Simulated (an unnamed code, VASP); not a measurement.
**Two plane-wave programs on SiPbCl2**

```
Si Pb Cl
1.0
     4.57956    0.00000    0.00000
    -2.28978    3.96602    0.00000
     0.00000    0.00000   34.73333
Si Pb Cl
1 1 2
Cartesian
  0.0000 2.6440 16.3484
  2.2898 1.3220 15.6494
  0.0000 2.6440 18.4466
  2.2898 1.3220 13.2056
```

The cell was built by a generator and needn't be a form met in nature.

Alike in both runs: functional PBE; dispersion D3(BJ); k mesh 6 × 6 × 1; occupations gaussian, width 0.1 eV; no spin polarisation.

The unnamed code relaxed the structure, and its values are those at the end. VASP's run is a single point on that final structure, the one shown.

|  | VASP | unnamed code |
| --- | --- | --- |
| version | VASP 6.6.1 | unnamed code |
| potentials or method | VASP PAW PBE potentials, release 64 (Si, Pb_d, Cl) | scalar-relativistic, plane waves, PAW |
| plane-wave cutoff (eV) | 520 | 420 |
| valence electrons in the cell | 32 | 32 |

|  | VASP | unnamed code | unnamed code less VASP |
| --- | --- | --- | --- |
| gap on the k mesh at the Fermi level (eV) | none | none | - |
| rms of the force components (eV/Å) | 0.017 | 0.003 | -0.0138 |
| work function, face that differs most (eV) | 5.32 | 5.33 | +0.012 |

A gap of «none» marks a metal or a gap that the smearing closes. With one functional, cell and mesh, what is left measures potentials, basis and numerics. The unnamed code warned: «slab_cell_height_set».

Spin-orbit coupling is left out, which matters for the levels of Pb.

How long it took:

|  | unnamed code | VASP |
| --- | --- | --- |
| wall time | 70 s | not given |
| run on | 1 thread | 1 core |
| processor | not recorded | AMD EPYC 7R43 (Zen 3) |
| launch command | `dft run input.yaml --threads 1 --pin off --max-ram 3072MiB --backend cpu --events-out ev --progress --plain --runs-dir out` | `mpirun -np 1 vasp_std > vasp.out` |

Each run was timed once on a shared host, so it is rough. The unnamed code's time covers its whole relaxation, of 8 steps. The unnamed code was a development build. These times show the scale of the cost.
